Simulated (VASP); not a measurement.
Output of a VASP run:

OUTCAR:
```
 ion  position               nearest neighbor table
   1  0.000  0.000  0.000-   2 2.47   2 2.47   2 2.47   2 2.47   2 2.47   2 2.47
   2  0.500  0.500  0.500-   1 2.47   1 2.47   1 2.47   1 2.47   1 2.47   1 2.47
  LATTYP: Found a face centered cubic cell.
 ALAT       =     4.9347852156
 Subroutine PRICEL returns:
 Original cell was already a primitive cell.
 Subroutine GETGRP returns: Found 48 space group operations
The static configuration has the point symmetry O_h .
The dynamic configuration has the point symmetry O_h .
 Subroutine INISYM returns: Found 48 space group operations
 Subroutine IBZKPT returns following result:
 Found     35 irreducible k-points:

 Following reciprocal coordinates:
            Coordinates               Weight
  0.000000  0.000000  0.000000      1.000000
  0.111111  0.000000  0.000000      8.000000
  0.222222  0.000000  0.000000      8.000000
  0.333333  0.000000  0.000000      8.000000
  0.444444  0.000000  0.000000      8.000000
  0.111111  0.111111  0.000000      6.000000
  0.222222  0.111111  0.000000     24.000000
  0.333333  0.111111  0.000000     24.000000
  0.444444  0.111111  0.000000     24.000000
 -0.444444  0.111111  0.000000     24.000000
 -0.333333  0.111111  0.000000     24.000000
 -0.222222  0.111111  0.000000     24.000000
 -0.111111  0.111111  0.000000     12.000000
  0.222222  0.222222  0.000000      6.000000
  0.333333  0.222222  0.000000     24.000000
  0.444444  0.222222  0.000000     24.000000
 -0.444444  0.222222  0.000000     24.000000
 -0.333333  0.222222  0.000000     24.000000
 -0.222222  0.222222  0.000000     12.000000
  0.333333  0.333333  0.000000      6.000000
  0.444444  0.333333  0.000000     24.000000
 -0.444444  0.333333  0.000000     24.000000
 -0.333333  0.333333  0.000000     12.000000
  0.444444  0.444444  0.000000      6.000000
 -0.444444  0.444444  0.000000     12.000000
  0.333333  0.222222  0.111111     24.000000
  0.444444  0.222222  0.111111     48.000000
 -0.444444  0.222222  0.111111     48.000000
  0.444444  0.333333  0.111111     24.000000
 -0.444444  0.333333  0.111111     48.000000
 -0.333333  0.333333  0.111111     48.000000
 -0.222222  0.333333  0.111111     24.000000
 -0.444444  0.444444  0.111111     24.000000
 -0.333333  0.444444  0.111111     24.000000
 -0.333333  0.444444  0.222222     24.000000
   k-points           NKPTS =     35   k-points in BZ     NKDIM =     35   number of bands    NBANDS=     11
   number of dos      NEDOS =    301   number of ions     NIONS =      2
   total plane-waves  NPLWV =  21952
   dimension x,y,z NGX =    28 NGY =   28 NGZ =   28
   dimension x,y,z NGXF=    56 NGYF=   56 NGZF=   56
   ions per type =               1   1
   PREC   = accura    normal or accurate (medium, high low for compatibility)
   ISTART =      0    job   : 0-new  1-cont  2-samecut
   ICHARG =      2    charge: 1-file 2-atom 10-const
   ISPIN  =      1    spin polarized calculation?
   LNONCOLLINEAR =      F non collinear calculations
   LSORBIT =      F    spin-orbit coupling
   INIWAV =      1    electr: 0-lowe 1-rand  2-diag
   ENCUT  =  520.0 eV  38.22 Ry    6.18 a.u.   6.49  6.49  6.49*2*pi/ulx,y,z
   NELM   =    100;   NELMIN=  2; NELMDL= -5     # of ELM steps
   EDIFF  = 0.1E-06   stopping-criterion for ELM
   LREAL  =      F    real-space projection
   NLSPLINE    = F    spline interpolate recip. space projectors
   LMAXMIX     =    6 max onsite mixed and CHGCAR
   VOSKOWN=      0    Vosko Wilk Nusair interpolation
   EDIFFG = 0.1E-05   stopping-criterion for IOM
   NSW    =      0    number of steps for IOM
   NBLOCK =      1;   KBLOCK =      1    inner block; outer block
   IBRION =     -1    ionic relax: 0-MD 1-quasi-New 2-CG
   NFREE  =      0    steps in history (QN), initial steepest desc. (CG)
   ISIF   =      2    stress and relaxation
   ISYM   =      2    0-nonsym 1-usesym 2-fastsym
   TEIN   =    0.0    initial temperature
   TEBEG  =    0.0;   TEEND  =   0.0 temperature during run
...
```

**OSZICAR**
```
       N       E                     dE             d eps       ncg     rms          rms(c)
DAV:   1     0.922386404495E+02    0.92239E+02   -0.62286E+03   826   0.121E+03
DAV:   2    -0.706602345110E+01   -0.99305E+02   -0.93224E+02  1163   0.329E+02
DAV:   3    -0.150236088191E+02   -0.79576E+01   -0.78646E+01  1234   0.978E+01
DAV:   4    -0.151502065527E+02   -0.12660E+00   -0.12632E+00  1242   0.999E+00
DAV:   5    -0.151512902829E+02   -0.10837E-02   -0.10836E-02  1143   0.661E-01    0.175E+01
DAV:   6    -0.132854642707E+02    0.18658E+01   -0.12776E+01  1219   0.304E+01    0.175E+01
DAV:   7    -0.132017893070E+02    0.83675E-01   -0.49935E-01  1166   0.691E+00    0.105E+01
DAV:   8    -0.132133460574E+02   -0.11557E-01   -0.79785E-02  1191   0.375E+00    0.521E-01
DAV:   9    -0.132130999144E+02    0.24614E-03   -0.32010E-03   995   0.534E-01    0.128E-01
DAV:  10    -0.132134812359E+02   -0.38132E-03   -0.62791E-04  1130   0.282E-01    0.725E-02
DAV:  11    -0.132134871852E+02   -0.59493E-05   -0.23383E-05  1206   0.622E-02    0.183E-02
DAV:  12    -0.132134907505E+02   -0.35653E-05   -0.83545E-06   848   0.277E-02    0.134E-03
DAV:  13    -0.132134908776E+02   -0.12706E-06   -0.31557E-07  1186   0.571E-03    0.140E-03
DAV:  14    -0.132134909582E+02   -0.80593E-07   -0.44505E-08   487   0.207E-03
   1 F= -.13747415E+02 E0= -.13747415E+02  d E =-.153918E-15
```

OUTCAR:
```
------------------------ aborting loop because EDIFF is reached ----------------------------------------
  Edisp (eV):   -0.53392
  FORCE on cell =-STRESS in cart. coord.  units (eV):
  Direction    XX          YY          ZZ          XY          YZ          ZX
  --------------------------------------------------------------------------------------
  Total       0.00394     0.00394     0.00394    -0.00000    -0.00000     0.00000
  in kB       0.20987     0.20987     0.20987    -0.00000    -0.00000     0.00000
  external pressure =        0.21 kB  Pullay stress =        0.00 kB
  volume of cell :       30.04
      direct lattice vectors                 reciprocal lattice vectors
     0.000000000  2.467392608  2.467392608    -0.202643065  0.202643065  0.202643065
     2.467392608  0.000000000  2.467392608     0.202643065 -0.202643065  0.202643065
     2.467392608  2.467392608  0.000000000     0.202643065  0.202643065 -0.202643065
  FREE ENERGIE OF THE ION-ELECTRON SYSTEM (eV)
  ---------------------------------------------------
  free  energy   TOTEN  =       -13.7474147221 eV

  energy  without entropy=      -13.7474147221  energy(sigma->0) =      -13.74741472
```
(Selected blocks of OUTCAR.)

File POSCAR:
```
EuO
1
    0.0000000000     2.4673926078     2.4673926078
    2.4673926078     0.0000000000     2.4673926078
    2.4673926078     2.4673926078     0.0000000000
Eu O
1 1
Direct
  0.0000000000   0.0000000000   0.0000000000
  0.5000000000   0.5000000000   0.5000000000
```

Question: Write an INCAR and KPOINTS that could have produced this output.

Answer: This is not unique; one that fits is the input of the run itself, PBE GGA with D4 dispersion, plane waves, VASP's PBE PAW potentials (set 64).

**INCAR**
```
# general
SYSTEM   =  EuO
PREC     =  Accurate
ENCUT    =  520   # plane-wave cut-off (eV)
LREAL    =  .FALSE.   # projection in real space or not
LASPH    =  .TRUE.

# electronic loop
EDIFF    =  1E-7   # SCF stop (eV)
NELM     =  100   # most electronic steps
ALGO     =  Normal   # blocked Davidson
LMAXMIX  =  6   # l cut-off of mixed one-centre charges

# smearing
ISMEAR   =  0   # Gaussian
SIGMA    =  0.05

# functional
GGA      =  PE
IVDW     =  13   # D4

# ions
ISIF     =  2   # forces and stress, cell fixed

# output
LWAVE    =  .FALSE.
LCHARG   =  .FALSE.
```

**KPOINTS**
```
Automatic mesh
0
Gamma
9 9 9
0 0 0
```

POTCAR, in this order: Eu_2 O (PBE.64 set). Program: vasp_std.

The 4f electrons are frozen in the core of the lanthanide potential, so 4f levels, which can set the real gap, and their magnetism are missing.

The compound is EuO in the rock salt structure. It was relaxed first, which changed the volume by -12 %.
